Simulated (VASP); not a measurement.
# HOs12 (a cell with a defect) in VASP: notebook

The runs below take HOs12 (a cell with a defect) through single point, with PBE.

Program: VASP 6.6.1. These are calculated values, not measurements. Logs are shortened: lines on timing, memory, paths and dates and some standing lists are left out, and cuts for length are marked.

### Step 1. The cell of the first run

The cell holds a defect, 13 atoms: a = 5.480 Å, b = 8.220 Å, c = 4.326 Å, α = 90.00°, β = 90.00°, γ = 120.00°.

### Step 2. Single point, PBE

INCAR

```
SYSTEM = HOs12
PREC = Accurate
ENCUT = 520
EDIFF = 1E-6
ISMEAR = -1
SIGMA = 0.05
LREAL = .False.
LASPH = .True.
NELM = 80
ALGO = Normal
ISIF = 2
LWAVE = .False.
LCHARG = .False.
GGA = PE
NBANDS = 60
```

KPOINTS

```
regular mesh
0
Gamma
  2 2 3
  0 0 0
```

POSCAR

```
HOs12
1.0
    5.4800000000      0.0000000000      0.0000000000
   -4.1100000000      7.1187290000      0.0000000000
    0.0000000000      0.0000000000      4.3264600000
Os H
12 1
Direct
    0.0136385891      0.0155083864     -0.0461809424
    0.1865991862      0.2485556059      0.5070427093
   -0.0048589635      0.3338376837      0.0474521895
    0.1745248140      0.5577119174      0.5237538311
    0.0015756920      0.6552152779     -0.0161332822
    0.1380265368      0.8729648228      0.4624566042
    0.5041096324     -0.0134012687     -0.0053161245
    0.6594993323      0.2297460684      0.4965722554
    0.5109587444      0.3225435327      0.0101006365
    0.6775234864      0.5659437239      0.4950929860
    0.4864609912      0.6660599104      0.0077199373
    0.6499301703      0.8821939984      0.5296246816
    0.3182823294      0.1159336168      0.5862067371
```

Potentials or basis: VASP PAW PBE potentials, release 64 (Os, H).

Started as:

```sh
$ cat potpaw_PBE.64/Os/POTCAR potpaw_PBE.64/H/POTCAR > POTCAR
$ mpirun -np 1 vasp_std > vasp.out
```

OUTCAR:

```text
SYSTEM = HOs12
   PREC = Accurate
   ENCUT = 520
   EDIFF = 1E-6
   ISMEAR = -1
   LREAL = .False.
   LASPH = .True.
   NELM = 80
   ISIF = 2
   GGA = PE

 ion  position               nearest neighbor table
   1  0.014  0.016  0.954-  12 2.52   2 2.55   9 2.64   6 2.67   7 2.69   3 2.70   6 2.73   7 2.82
                            11 2.89   2 2.91   5 2.93  12 3.03
   2  0.187  0.249  0.507-  13 1.62   3 2.51   1 2.55   4 2.58  10 2.65   9 2.66   8 2.67   9 2.68
                             3 2.79   8 2.81   1 2.91   6 2.97  12 2.98
   3  0.995  0.334  0.047-   2 2.51   8 2.51   4 2.61   9 2.61   5 2.64   1 2.70  11 2.72   4 2.77
                             7 2.79   2 2.79   8 2.87   9 2.88
   4  0.175  0.558  0.524-   5 2.50  11 2.56   2 2.58   3 2.61  12 2.64  11 2.68   6 2.71  10 2.73
                            10 2.76   8 2.76   3 2.77   5 2.78
   5  0.002  0.655  0.984-   4 2.50   6 2.59  11 2.62  10 2.62   3 2.64  10 2.70   9 2.71   7 2.74
                             6 2.74   4 2.78  11 2.87   1 2.93
   6  0.138  0.873  0.462-  13 1.81  10 2.53   5 2.59   7 2.67   1 2.67   4 2.71  12 2.73   1 2.73
                             5 2.74  12 2.78   7 2.89   8 2.90   2 2.97
   7  0.504  0.987  0.995-  12 2.47  11 2.59   6 2.67   1 2.69  12 2.72   5 2.74   9 2.74   8 2.77
                             8 2.78   3 2.79   1 2.82   6 2.89
   8  0.659  0.230  0.497-  13 1.67   9 2.51   3 2.51   9 2.61   2 2.67  10 2.72   4 2.76   7 2.77
                             7 2.78   2 2.81  12 2.83   3 2.87   6 2.90
   9  0.511  0.323  0.010-   8 2.51   8 2.61   3 2.61   1 2.64   2 2.66   2 2.68   5 2.71  10 2.72
                             7 2.74  10 2.82   3 2.88  11 2.89
  10  0.678  0.566  0.495-   6 2.53   5 2.62   2 2.65  11 2.66  12 2.68   5 2.70   8 2.72   9 2.72
                             4 2.73  11 2.75   4 2.76   9 2.82
  11  0.486  0.666  0.008-   4 2.56  12 2.58   7 2.59   5 2.62  10 2.66   4 2.68   3 2.72  12 2.73
                            10 2.75   5 2.87   1 2.89   9 2.89
  12  0.650  0.882  0.530-   7 2.47   1 2.52  11 2.58   4 2.64  10 2.68   7 2.72   6 2.73  11 2.73
                             6 2.78   8 2.83   2 2.98   1 3.03
  13  0.318  0.116  0.586-   2 1.62   8 1.67   6 1.81

  LATTYP: Found a simple monoclinic cell.
 ALAT       =     5.4800000000
 B/A-ratio  =     0.7895000000
 C/A-ratio  =     1.3228756879
 COS(beta)  =    -0.1889822319

  Lattice vectors:

 A1 = (   5.4800000000,   0.0000000000,   0.0000000000)
 A2 = (   0.0000000000,   0.0000000000,   4.3264600000)
 A3 = (  -1.3700000000,  -7.1187290000,   0.0000000000)

Analysis of symmetry for initial positions (statically):
=====================================================================
 Subroutine PRICEL returns:
 Original cell was already a primitive cell.

 Routine SETGRP: Setting up the symmetry group for a
 simple monoclinic supercell.

 Subroutine GETGRP returns: Found  1 space group operations
 (whereof  1 operations were pure point group operations)
 out of a pool of  4 trial point group operations.

The static configuration has the point symmetry C_1 .

Analysis of symmetry for dynamics (positions and initial velocities):
=====================================================================
 Subroutine PRICEL returns:
 Original cell was already a primitive cell.

 Routine SETGRP: Setting up the symmetry group for a
 simple monoclinic supercell.

 Subroutine GETGRP returns: Found  1 space group operations
 (whereof  1 operations were pure point group operations)
 out of a pool of  4 trial point group operations.

The dynamic configuration has the point symmetry C_1 .

 Subroutine INISYM returns: Found  1 space group operations
 (whereof  1 operations are pure point group operations),
 and found     1 'primitive' translations

----------------------------------------------------------------------------------------

                                     Primitive cell

  volume of cell :     168.7780

  direct lattice vectors                    reciprocal lattice vectors
     5.480000000  0.000000000  0.000000000     0.182481752  0.105355886  0.000000000
    -4.110000000  7.118729000  0.000000000     0.000000000  0.140474514  0.000000000
     0.000000000  0.000000000  4.326460000     0.000000000  0.000000000  0.231135848

  length of vectors
     5.480000000  8.220000157  4.326460000     0.210711776  0.140474514  0.231135848

  position of ions in fractional coordinates (direct lattice)
     0.013638589  0.015508386  0.953819058
     0.186599186  0.248555606  0.507042709
[... 41 lines left out ...]
     0.000000000  0.000000000  0.077045283     0.000000000  0.000000000  0.333333333

  Length of vectors
     0.105355888  0.070237257  0.077045283

  Shift w.r.t. Gamma in fractional coordinates (k-lattice)
     0.000000000  0.000000000  0.000000000

 Subroutine IBZKPT returns following result:
 ===========================================

 Found      8 irreducible k-points:

 Following reciprocal coordinates:
            Coordinates               Weight
  0.000000  0.000000  0.000000      1.000000
  0.500000  0.000000  0.000000      1.000000
  0.000000  0.500000  0.000000      1.000000
  0.500000  0.500000  0.000000      1.000000
  0.000000  0.000000  0.333333      2.000000
  0.500000  0.000000  0.333333      2.000000
  0.000000  0.500000  0.333333      2.000000
  0.500000  0.500000  0.333333      2.000000
   k-points           NKPTS =      8   k-points in BZ     NKDIM =      8   number of bands    NBANDS=     60
   number of dos      NEDOS =    301   number of ions     NIONS =     13
   total plane-waves  NPLWV =  86016
   dimension x,y,z NGX =    42 NGY =   64 NGZ =   32
   dimension x,y,z NGXF=    84 NGYF=  128 NGZF=   64
   ions per type =              12   1
   NGX,Y,Z   is equivalent  to a cutoff of  12.74, 12.94, 12.30 a.u.
   NGXF,Y,Z  is equivalent  to a cutoff of  25.48, 25.89, 24.59 a.u.
 SYSTEM =  HOs12
   PREC   = accura    normal or accurate (medium, high low for compatibility)
   ISTART =      0    job   : 0-new  1-cont  2-samecut
   ICHARG =      2    charge: 1-file 2-atom 10-const
   ISPIN  =      1    spin polarized calculation?
   LNONCOLLINEAR =      F non collinear calculations
   LSORBIT =      F    spin-orbit coupling
   LASPH  =      T    aspherical Exc in radial PAW
   ENCUT  =  520.0 eV  38.22 Ry    6.18 a.u.  10.19 15.28  8.04*2*pi/ulx,y,z
   NELM   =     80;   NELMIN=  2; NELMDL= -5     # of ELM steps
   EDIFF  = 0.1E-05   stopping-criterion for ELM
   LREAL  =      F    real-space projection
   EDIFFG = 0.1E-04   stopping-criterion for IOM
   NSW    =      0    number of steps for IOM
   IBRION =     -1    ionic relax: 0-MD 1-quasi-New 2-CG
   NFREE  =      0    steps in history (QN), initial steepest desc. (CG)
   ISIF   =      2    stress and relaxation
   ISYM   =      2    0-nonsym 1-usesym 2-fastsym
   POTIM  = 0.5000    time-step for ionic-motion
   TEBEG  =    0.0;   TEEND  =   0.0 temperature during run
   PSTRESS=    0.0 pullay stress
   NELECT =      97.0000    total number of electrons
   NUPDOWN=      -1.0000    fix difference up-down
   EMIN   =  10.00;   EMAX   =-10.00  energy-range for DOS
   EFERMI =   0.00;   METHOD = LEGACY
   ISMEAR =    -1;   SIGMA  =   0.05  broadening in eV -4-tet -1-fermi 0-gaus
   EFERMI_NEDOS =   21; number of points for ismear=-14 and -15
   IALGO  =     38    algorithm
   IMIX   =      4    mixing-type and parameters
     AMIX     =   0.40;   BMIX     =  1.00
     AMIX_MAG =   1.60;   BMIX_MAG =  1.00
  volume/ion in A,a.u.               =      12.98        87.61
  Fermi-wavevector in a.u.,A,eV,Ry     =   1.361111  2.572127 25.206464  1.852623
  Thomas-Fermi vector in A             =   2.487715
   LORBIT       =      0    0 simple, 1 ext, 2 COOP (PROOUT), +10 PAW based schemes
   GGA     = PE    functional components
   LHFCALC =     F    Hartree Fock is set to
   AEXX    =    0.0000 exact exchange contribution
   IVDW    =     0    specifies the selected vdW correction
   LEPSILON=     F    determine dielectric tensor
   LRPA    =     F    only Hartree local field effects (RPA)
 non-spin polarized calculation
  energy-cutoff  :      520.00
  volume of cell :      168.78
 maximum number of plane-waves:      4560
 NGX is ok and might be reduce to    42
   NGX = 21   NGY = 31   NGZ = 17

 number of electron      97.0000002 magnetization

 Free energy of the ion-electron system (eV)
  ---------------------------------------------------
  ext. energy  EPLUGINS =         0.00000000
  ---------------------------------------------------
  free energy    TOTEN  =      -134.26393940 eV

  energy without entropy =     -134.20010483  energy(sigma->0) =     -134.23202212

 E-fermi :   9.6629     XC(G=0): -14.0391

 val. band max:        9.6429903638   @ k =   0.5000   0.5000   0.3333
 cond. band min:       9.7044609168   @ k =   0.0000   0.0000   0.3333
 fundamental gap:      0.0614705530
 Fermi energy:         9.6628807573

 k-point     1 :       0.0000    0.0000    0.0000
  band No.  band energies     occupation
      1      -2.2411      2.00000
      2       0.0002      2.00000
      3       1.5914      2.00000
      4       1.7656      2.00000
      5       2.0398      2.00000
      6       2.4282      2.00000
[... 493 lines left out ...]
     59      11.6031      0.00000
     60      11.6883      0.00000

------------------------ aborting loop because EDIFF is reached ----------------------------------------

  FORCE on cell =-STRESS in cart. coord.  units (eV):
  Direction    XX          YY          ZZ          XY          YZ          ZX
  --------------------------------------------------------------------------------------
  -------------------------------------------------------------------------------------
  Total       21.4941632     23.2016993     25.6781641     -2.0840208      0.7358341     -0.6799585
  in kB      204.0400459    220.2493647    243.7579795    -19.7832173      6.9851347     -6.4547185
  external PRESSURE =     222.6824634 kB  Pullay stress =       0.0000000 kB

 VOLUME and BASIS-vectors are now :
 -----------------------------------------------------------------------------
  energy-cutoff  :      520.00
  volume of cell :      168.78
      direct lattice vectors                 reciprocal lattice vectors
     5.480000000  0.000000000  0.000000000     0.182481752  0.105355886  0.000000000
    -4.110000000  7.118729000  0.000000000     0.000000000  0.140474514  0.000000000
     0.000000000  0.000000000  4.326460000     0.000000000  0.000000000  0.231135848

 POSITION                                       TOTAL-FORCE (eV/Angst)
 -----------------------------------------------------------------------------------
      0.01100      0.11040      4.12666        -0.415776     -2.053328      3.027571
      0.00100      1.76940      2.19370        -2.368778     -0.799325     -0.777010
      4.08130      2.37650      0.20530         0.552094      0.060050     -3.310857
     -1.33580      3.97020      2.26600        -0.739285     -0.219455     -1.140903
     -2.68430      4.66430      4.25666        -1.642633      1.372406      0.965122
     -2.83150      6.21440      2.00080         0.953066      1.171050      1.033868
     -1.29240      7.02333      4.30346        -1.309621      2.696570      1.440359
      2.66980      1.63550      2.14840         3.401471     -1.157769      0.845658
      1.47440      2.29610      0.04370        -1.151056      2.308688     -0.044110
      1.38680      4.02880      2.14200        -0.576441     -1.703536      0.585968
     -0.07170      4.74150      0.03340         2.138706     -0.226030     -0.169707
     -0.06420      6.28010      2.29140         0.598160      0.228356     -3.170970
      1.26770      0.82530      2.53620         0.560094     -1.677677      0.715009
 -----------------------------------------------------------------------------------
    total drift:                                0.000099      0.000045     -0.000176

  FREE ENERGIE OF THE ION-ELECTRON SYSTEM (eV)
  ---------------------------------------------------
  free  energy   TOTEN  =      -134.2639394045 eV

  energy  without entropy=     -134.2001048297  energy(sigma->0) =     -134.23202212
```

Wall time 86 s (1 thread of Intel Xeon 6975P-C (Granite Rapids), shared host); peak memory 0.3 GiB.

What came out:

```
Free energy            : -134.2639 eV
Pressure               : 22.3 GPa
Largest force          : 3.691 eV/Å
Band gap on the k mesh : zero (an odd number of electrons rules out a gap without spin polarisation)
```

Forces on the atoms (eV/Å):
```
Os  -0.416 -2.053  3.028
Os  -2.369 -0.799 -0.777
Os   0.552  0.060 -3.311
Os  -0.739 -0.219 -1.141
Os  -1.643  1.372  0.965
Os   0.953  1.171  1.034
Os  -1.310  2.697  1.440
Os   3.401 -1.158  0.846
Os  -1.151  2.309 -0.044
Os  -0.576 -1.704  0.586
Os   2.139 -0.226 -0.170
Os   0.598  0.228 -3.171
H    0.560 -1.678  0.715
```

Caveat: the k points lie up to 0.58 Å⁻¹ apart, too coarse for converged energies and pressures of a metal; the atoms stand as in a frame of molecular dynamics; spin-orbit coupling is left out, which moves the levels of the heavy elements.

(Continued in part 2 of 2.)
